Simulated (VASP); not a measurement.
# KRbO2 (Imm2) in VASP: single point with PBE

Aim: the single point of KRbO2 with PBE.

Everything below comes from runs of VASP 6.6.1. Logs are shortened: lines on timing, memory, paths and dates and some standing lists are left out, and cuts for length are marked.

## Step 1: The cell of the first run

It takes space group Imm2 (No. 44, orthorhombic). Conventional cell: a = 4.157 Å, b = 5.939 Å, c = 7.030 Å, α = 90.00°, β = 90.00°, γ = 90.00°. Rb (site symmetry mm2) has 6 O at 2.81 to 2.83 Å and 6 K at 3.35 to 3.68 Å within 3.7 Å. Within 3.6 Å of K (site symmetry mm2) lie 6 O at 2.72 to 2.93 Å and 1 Rb at 3.35 Å. O (site symmetry m) has 1 O at 1.52 Å within 2.0 Å.

## Step 2: Single point, PBE, non-collinear spin, zero start, spin-orbit coupling

Input file INCAR:

```
PREC = Accurate ; ENCUT = 520
EDIFF = 1E-6 ; ISMEAR = 0
SIGMA = 0.01 ; LREAL = False
LASPH = True ; NELM = 150
ALGO = Normal ; ISIF = 2
LWAVE = False ; LCHARG = False
MAGMOM = 0 0 0 0 0 0 0 0 0 0 0 0 ; LORBIT = 11
LSORBIT = True ; GGA_COMPAT = False
LORBMOM = True ; GGA = PE
NBANDS = 44 ; KPAR = 4
```

Input file KPOINTS:

```
regular mesh
0
Gamma
  8 8 8
```

Input file POSCAR:

```
KRbO2
1.0
   -2.0786009032      2.9696129456      3.5149627231
    2.0786009032     -2.9696129456      3.5149627231
    2.0786009032      2.9696129456     -3.5149627231
Rb K O
1 1 2
Direct
    0.2548229004      0.2548229004      0.0000000000
    0.7318164060      0.7318164060      0.0000000000
    0.6347538613      0.0066803468      0.6280735146
    0.3786068322      0.0066803468      0.3719264854
```

Potentials or basis: VASP PAW PBE potentials, release 64 (Rb_sv, K_sv, O).

The run is started by

```bash
$ cat potpaw_PBE.64/Rb_sv/POTCAR potpaw_PBE.64/K_sv/POTCAR potpaw_PBE.64/O/POTCAR > POTCAR
$ mpirun -np 4 vasp_ncl > vasp.out
```

OUTCAR:

```text
PREC = Accurate
   ENCUT = 520
   EDIFF = 1E-6
   ISMEAR = 0
   LREAL = False
   LASPH = True
   NELM = 150
   ISIF = 2
   LORBIT = 11
   LSORBIT = True
   GGA = PE

 ion  position               nearest neighbor table
   1  0.255  0.255  0.000-   4 2.81   3 2.81   3 2.83   3 2.83   4 2.83   4 2.83   2 3.35   2 3.63
                             2 3.63   2 3.63   2 3.63   2 3.68
   2  0.732  0.732  0.000-   3 2.72   4 2.72   4 2.72   3 2.72   1 3.35   1 3.63   1 3.63   1 3.63
                             1 3.63   1 3.68
   3  0.635  0.007  0.628-   4 1.52   2 2.72   2 2.72   1 2.81   1 2.83   1 2.83
   4  0.379  0.007  0.372-   3 1.52   2 2.72   2 2.72   1 2.81   1 2.83   1 2.83

  LATTYP: Found a body centered orthorhombic cell.
 ALAT       =     4.1572018064
 B/A-ratio  =     1.4286595089
 C/A-ratio  =     1.6910233791

  Lattice vectors:

 A1 = (  -2.0786009032,   2.9696129456,   3.5149627231)
 A2 = (   2.0786009032,  -2.9696129456,   3.5149627231)
 A3 = (   2.0786009032,   2.9696129456,  -3.5149627231)

Analysis of symmetry for initial positions (statically):
=====================================================================
 Subroutine PRICEL returns:
 Original cell was already a primitive cell.

 Routine SETGRP: Setting up the symmetry group for a
 body centered orthorhombic supercell.

 Subroutine GETGRP returns: Found  4 space group operations
 (whereof  4 operations were pure point group operations)
 out of a pool of  8 trial point group operations.

The static configuration has the point symmetry C_2v.

Analysis of symmetry for dynamics (positions and initial velocities):
=====================================================================
 Subroutine PRICEL returns:
 Original cell was already a primitive cell.

 Routine SETGRP: Setting up the symmetry group for a
 body centered orthorhombic supercell.

 Subroutine GETGRP returns: Found  4 space group operations
 (whereof  4 operations were pure point group operations)
 out of a pool of  8 trial point group operations.

The dynamic configuration has the point symmetry C_2v.

Analysis of structural, dynamic, and magnetic symmetry:
=====================================================================
 Subroutine PRICEL returns:
 Original cell was already a primitive cell.

 Routine SETGRP: Setting up the symmetry group for a
 body centered orthorhombic supercell.

 Subroutine GETGRP returns: Found  4 space group operations
 (whereof  4 operations were pure point group operations)
 out of a pool of  8 trial point group operations.

The overall configuration has the point symmetry C_2v.

 Subroutine INISYM returns: Found  4 space group operations
 (whereof  4 operations are pure point group operations),
 and found     1 'primitive' translations

----------------------------------------------------------------------------------------

                                     Primitive cell

  volume of cell :      86.7864

  direct lattice vectors                    reciprocal lattice vectors
    -2.078600903  2.969612946  3.514962723     0.000000000  0.168372111  0.142249019
     2.078600903 -2.969612946  3.514962723     0.240546417  0.000000000  0.142249019
     2.078600903  2.969612946 -3.514962723     0.240546417  0.168372111  0.000000000

  length of vectors
     5.049172774  5.049172774  5.049172774     0.220417674  0.279459053  0.293618369

  position of ions in fractional coordinates (direct lattice)
     0.254822900  0.254822900  0.000000000
     0.731816406  0.731816406  0.000000000
     0.634753861  0.006680347  0.628073515
     0.378606832  0.006680347  0.371926485

  ion indices of the primitive-cell ions
   primitive index   ion index
                 1           1
                 2           2
                 3           3
                 4           4

----------------------------------------------------------------------------------------

 KPOINTS: regular mesh

Automatic generation of k-mesh.
 Grid dimensions read from file:
 generate k-points for:    8    8    8

 Generating k-lattice:

  Cartesian coordinates                     Fractional coordinates (reciprocal lattice)
     0.000000000  0.021046514  0.017781127     0.125000000  0.000000000  0.000000000
     0.030068302  0.000000000  0.017781127     0.000000000  0.125000000  0.000000000
     0.030068302  0.021046514  0.000000000     0.000000000  0.000000000  0.125000000

  Length of vectors
     0.027552209  0.034932382  0.036702296

[... 65 lines left out ...]
   NUPDOWN=      -1.0000    fix difference up-down
   EMIN   =  10.00;   EMAX   =-10.00  energy-range for DOS
   EFERMI =   0.00;   METHOD = LEGACY
   ISMEAR =     0;   SIGMA  =   0.01  broadening in eV -4-tet -1-fermi 0-gaus
   EFERMI_NEDOS =   21; number of points for ismear=-14 and -15
   IALGO  =     38    algorithm
   IMIX   =      4    mixing-type and parameters
     AMIX     =   0.40;   BMIX     =  1.00
     AMIX_MAG =   1.60;   BMIX_MAG =  1.00
  volume/ion in A,a.u.               =      21.70       146.42
  Fermi-wavevector in a.u.,A,eV,Ry     =   1.148942  2.171185 17.960605  1.320067
  Thomas-Fermi vector in A             =   2.285614
   LORBIT       =     11    0 simple, 1 ext, 2 COOP (PROOUT), +10 PAW based schemes
   GGA     = PE    functional components
   LHFCALC =     F    Hartree Fock is set to
   AEXX    =    0.0000 exact exchange contribution
   IVDW    =     0    specifies the selected vdW correction
   LEPSILON=     F    determine dielectric tensor
   LRPA    =     F    only Hartree local field effects (RPA)
 Gauss-broadening in eV      SIGMA  =   0.01
  energy-cutoff  :      520.00
  volume of cell :       86.79
 maximum number of plane-waves:      4712
 NGX is ok and might be reduce to    40
   NGX = 19   NGY = 19   NGZ = 19

 number of electron      30.0000000 magnetization       0.0000000      0.0000000      0.0000000

 number of electron      29.9999999 magnetization       0.0000000     -0.0000000     -0.0000000

 number of electron      29.9999999 magnetization      -0.0000000     -0.0000000     -0.0000000

 number of electron      29.9999999 magnetization      -0.0000000      0.0000000      0.0000000

 Free energy of the ion-electron system (eV)
  ---------------------------------------------------
  ext. energy  EPLUGINS =         0.00000000
  ---------------------------------------------------
  free energy    TOTEN  =       -16.03503984 eV

  energy without entropy =      -16.03503984  energy(sigma->0) =      -16.03503984

 E-fermi :   1.0903     XC(G=0):  -8.1513

 val. band max:        0.9996059371   @ k =   0.0000   0.0000   0.0000
 cond. band min:       2.9397815425   @ k =   0.1250  -0.1250   0.1250
 fundamental gap:      1.9401756053
 Fermi energy:         1.0902957390

 k-point     1 :       0.0000    0.0000    0.0000
  band No.  band energies     occupation
      1     -28.9835      1.00000
      2     -28.9835      1.00000
      3     -25.4968      1.00000
      4     -25.4968      1.00000
      5     -18.9278      1.00000
      6     -18.9278      1.00000
[... 1069 lines left out ...]
     41       7.9824      0.00000
     42       7.9863      0.00000

 [... further k-points ...]

 [bands above 42 left out]

------------------------ aborting loop because EDIFF is reached ----------------------------------------

  FORCE on cell =-STRESS in cart. coord.  units (eV):
  Direction    XX          YY          ZZ          XY          YZ          ZX
  --------------------------------------------------------------------------------------
  -------------------------------------------------------------------------------------
  Total        0.0734285      0.2095445      0.0574912      0.0000000      0.0000000      0.0000000
  in kB        1.3555755      3.8684344      1.0613540      0.0000000      0.0000000      0.0000000
  external PRESSURE =       2.0951213 kB  Pullay stress =       0.0000000 kB

 VOLUME and BASIS-vectors are now :
 -----------------------------------------------------------------------------
  energy-cutoff  :      520.00
  volume of cell :       86.79
      direct lattice vectors                 reciprocal lattice vectors
    -2.078600903  2.969612946  3.514962723     0.000000000  0.168372111  0.142249019
     2.078600903 -2.969612946  3.514962723     0.240546417  0.000000000  0.142249019
     2.078600903  2.969612946 -3.514962723     0.240546417  0.168372111  0.000000000

 POSITION                                       TOTAL-FORCE (eV/Angst)
 -----------------------------------------------------------------------------------
      0.00000      0.00000      1.79139        -0.000000     -0.000000     -0.013570
      0.00000      0.00000      5.14461        -0.000000     -0.000000      0.020739
      0.00000      3.73027      0.04696        -0.000000      0.143296     -0.003584
      0.00000      2.20896      0.04696         0.000000     -0.143296     -0.003584
 -----------------------------------------------------------------------------------
    total drift:                               -0.000000      0.000000     -0.000117

  FREE ENERGIE OF THE ION-ELECTRON SYSTEM (eV)
  ---------------------------------------------------
  free  energy   TOTEN  =       -16.0350398418 eV

  energy  without entropy=      -16.0350398418  energy(sigma->0) =      -16.03503984

 orbital moment (x)

 # of ion     p       d       tot
 ----------------------------------------
  1         0.000   0.000   0.000
  2         0.000  -0.000   0.000
  3        -0.000   0.000  -0.000
  4         0.000   0.000   0.000
 ----------------------------------------
            0.000   0.000   0.000

 orbital moment (y)

 # of ion     p       d       tot
 ----------------------------------------
  1         0.000   0.000   0.000
  2         0.000  -0.000   0.000
  3        -0.000   0.000  -0.000
  4        -0.000   0.000  -0.000
 ----------------------------------------
            0.000   0.000   0.000

 orbital moment (z)

 # of ion     p       d       tot
 ----------------------------------------
  1         0.000   0.000   0.000
  2         0.000  -0.000  -0.000
  3         0.000   0.000   0.000
  4         0.000   0.000   0.000
 ----------------------------------------
            0.000  -0.000  -0.000

 Spin-Orbit-Coupling matrix elements

 Ion:    1  E_soc:     -0.0528832
 l=   1
     0.0000000    -0.0088062    -0.0087932
    -0.0088062     0.0000000    -0.0088291
    -0.0087932    -0.0088291     0.0000000
 l=   2
     0.0000000    -0.0000017     0.0000000    -0.0000010    -0.0000036
    -0.0000017     0.0000000    -0.0000022    -0.0000010    -0.0000011
     0.0000000    -0.0000022     0.0000000    -0.0000009     0.0000000
    -0.0000010    -0.0000010    -0.0000009     0.0000000    -0.0000016
    -0.0000036    -0.0000011     0.0000000    -0.0000016     0.0000000
 l=   3
     0.0000000     0.0000000     0.0000000     0.0000000     0.0000000     0.0000000     0.0000000
     0.0000000     0.0000000     0.0000000     0.0000000     0.0000000     0.0000000     0.0000000
     0.0000000     0.0000000     0.0000000     0.0000000     0.0000000     0.0000000     0.0000000
     0.0000000     0.0000000     0.0000000     0.0000000     0.0000000     0.0000000     0.0000000
[... 49 lines left out ...]
 l=   2
     0.0000000     0.0000000     0.0000000     0.0000000     0.0000000
     0.0000000     0.0000000     0.0000000     0.0000000     0.0000000
     0.0000000     0.0000000     0.0000000     0.0000000     0.0000000
     0.0000000     0.0000000     0.0000000     0.0000000     0.0000000
     0.0000000     0.0000000     0.0000000     0.0000000     0.0000000
 l=   3
     0.0000000     0.0000000     0.0000000     0.0000000     0.0000000     0.0000000     0.0000000
     0.0000000     0.0000000     0.0000000     0.0000000     0.0000000     0.0000000     0.0000000
     0.0000000     0.0000000     0.0000000     0.0000000     0.0000000     0.0000000     0.0000000
     0.0000000     0.0000000     0.0000000     0.0000000     0.0000000     0.0000000     0.0000000
     0.0000000     0.0000000     0.0000000     0.0000000     0.0000000     0.0000000     0.0000000
     0.0000000     0.0000000     0.0000000     0.0000000     0.0000000     0.0000000     0.0000000
     0.0000000     0.0000000     0.0000000     0.0000000     0.0000000     0.0000000     0.0000000

 total charge

# of ion       s       p       d       tot
------------------------------------------
    1        1.942   5.347   0.051   7.340
    2        1.958   5.584   0.047   7.589
    3        1.571   3.311   0.000   4.881
    4        1.571   3.311   0.000   4.881
--------------------------------------------------
tot          7.041  17.552   0.098  24.692

 magnetization (x)

# of ion       s       p       d       tot
------------------------------------------
    1        0.000   0.000  -0.000  -0.000
    2        0.000   0.000   0.000   0.000
    3       -0.000  -0.000   0.000  -0.000
    4        0.000   0.000   0.000   0.000
--------------------------------------------------
tot         -0.000   0.000  -0.000  -0.000

 magnetization (y)

# of ion       s       p       d       tot
------------------------------------------
    1        0.000   0.000   0.000   0.000
    2        0.000   0.000   0.000   0.000
    3        0.000  -0.000   0.000  -0.000
    4        0.000  -0.000   0.000  -0.000
--------------------------------------------------
tot          0.000  -0.000   0.000  -0.000

 magnetization (z)

# of ion       s       p       d       tot
------------------------------------------
    1        0.000  -0.000   0.000  -0.000
    2        0.000   0.000   0.000   0.000
    3        0.000   0.000   0.000   0.000
    4        0.000   0.000   0.000   0.000
--------------------------------------------------
tot          0.000   0.000   0.000   0.000
```

Wall time 9.5 min (4 MPI ranks of AMD EPYC 7R43 (Zen 3), shared host); peak memory 1.1 GiB.

What came out:

```yaml
Free_energy: -16.0350 eV
Pressure: 0.2 GPa
Largest_force: 0.143 eV/Å
Net_moment: 0.00 μB per cell
Valence_electrons_inside_the_program's_atomic_spheres: Rb 7.34; K 7.59; O 4.88
```

Forces on the atoms (eV/Å):
```
Rb   0.000  0.000 -0.014
K    0.000  0.000  0.021
O    0.000  0.143 -0.004
O    0.000 -0.143 -0.004
```

Stress tensor (GPa, compression positive):
```
0.14 0.00 0.00
0.00 0.39 0.00
0.00 0.00 0.11
```

Moments on the atoms (μB; x, y, z):
```
Rb  0.00 0.00 0.00
K   0.00 0.00 0.00
O   0.00 0.00 0.00
O   0.00 0.00 0.00
```
